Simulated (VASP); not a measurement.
VASP runs on Li$_{2}$O (antifluorite) share one base input (PBE GGA, plane waves, VASP's PBE PAW potentials (set 64)) and change the settings named in each case.

**KPOINTS**
```
Automatic mesh
0
Gamma
 9 9 9
0 0 0
```

**INCAR**
```
SYSTEM  =  Li2O
PREC  =  Accurate; ENCUT  =  520; LREAL  =  .False.
LASPH  =  .True.
EDIFF  =  1E-6; NELM  =  100; ALGO  =  Normal
ISMEAR  =  0; SIGMA  =  0.05
GGA  =  PE
ISIF  =  2
LWAVE  =  .False.; LCHARG  =  .False.
```

**POSCAR**
```
Li2O
1
    0.0000000000     2.3100000000     2.3100000000
    2.3100000000     0.0000000000     2.3100000000
    2.3100000000     2.3100000000     0.0000000000
Li O
2 1
Direct
  0.2500000000   0.2500000000   0.2500000000
  0.7500000000   0.7500000000   0.7500000000
  0.0000000000   0.0000000000   0.0000000000
```

POTCAR, in this order: Li_sv O (PBE.64 set). Program: vasp_std.

```csv
change,E(σ→0) (eV/atom),pressure (GPa)
base run,-4.7823,0.32
POTCAR Li_sv O_s (PBE.64 set),-4.7836,0.23
"ENCUT = 800, POTCAR Li_sv O_h (PBE.64 set)",-4.7852,-2.10
POTCAR Li O (PBE.64 set),-4.7708,0.75
ENCUT = 800,-4.7856,0.15
```
 Energies of different potentials or functionals have different zeros. The -2.10 GPa with the hard O_h potential is most likely Pulay stress, from a cutoff still too low for its stresses, and not a sign that the crystal wants a smaller cell.

Left out are runs that ran out of time, are held back, or changed the cell or the kind of run, fixed moments of cells without a moment, rows past the twelfth, gaps on odd meshes, pressures of charged cells and columns that move by less than the noise.

The compound is Li2O in the antifluorite structure. The cell was not relaxed at this level.
